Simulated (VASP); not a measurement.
CsClO2:

```
Cs Cl O
1.0
     3.38418   -3.42215    0.00000
     3.38418    3.42215    0.00000
     0.00000    0.00000    8.57359
Cs Cl O
2 2 4
Direct
  0.50000 0.50000 0.00000
  0.50000 0.50000 0.50000
  0.02418 0.97582 0.75000
  0.97582 0.02418 0.25000
  0.34876 0.03499 0.75000
  0.96501 0.65124 0.75000
  0.03499 0.34876 0.25000
  0.65124 0.96501 0.25000
```

The cell comes from a database or a generator and needn't be the stable form of this composition.

```yaml
Program: VASP 6.6.1
Task: single point
Functional: PBE
Potentials_or_basis: VASP PAW PBE potentials, release 64 (Cs_sv, Cl, O)
Cutoff: 520 eV
k_mesh: 6 × 6 × 3
Occupations: fermi-dirac, width 0.05 eV
Spin: no spin polarisation
```

On this cell: pressure 0.1 GPa; largest force 0.047 eV/Å; band gap on the k mesh 2.37 eV, indirect (least direct gap 2.65 eV).

The same run follows on a disturbed copy (atoms moved at random, drawn with an rms of 0.05 Å):

```
CELL_PARAMETERS angstrom
3.38418 -3.42215 0.00000
3.38418 3.42215 0.00000
0.00000 0.00000 8.57359
ATOMIC_POSITIONS crystal
Cs 0.50187 0.49543 0.99751
Cs 0.49910 0.49535 0.50340
Cl 0.02194 0.96096 0.74876
Cl 0.97815 0.02829 0.25122
O 0.34248 0.03688 0.74867
O 0.96667 0.65534 0.75328
O 0.03669 0.34379 0.24605
O 0.65565 0.95658 0.24661
```

Q: What does the disturbed cell give?

A: The energy moves by +22.8 meV/atom; pressure 2.0 GPa; largest force 3.334 eV/Å; band gap on the k mesh 2.37 eV, indirect (least direct gap 2.63 eV).

Forces in eV/Å, atoms in the order of the input:
```
Cs  -0.016 -0.006  0.070
Cs   0.006 -0.007 -0.088
Cl   2.313  2.400 -0.067
Cl  -0.995 -1.071  0.027
O    0.118 -0.427 -0.011
O   -2.401 -1.989  0.046
O    0.943  0.870 -0.002
O    0.031  0.231  0.027
```

Stress tensor (GPa, compression positive):
```
 3.28  2.19 -0.14
 2.19  2.62 -0.09
-0.14 -0.09 -0.03
```

Caveats: spin-orbit coupling is left out, which moves the levels of the heavy elements; an odd mesh through Γ misses points on the zone boundary, where band edges often lie.

Cost: of two timed runs behind this (PBE single point; inputs of 8 atoms), the shorter needed 3.6 min of wall time and the longer 8.1 min, on one MPI rank of Intel Xeon Platinum 8259CL (Skylake/Cascade Lake). Launch command: `mpirun -np 1 vasp_std > vasp.out`. The hosts were shared, so the times are rough.
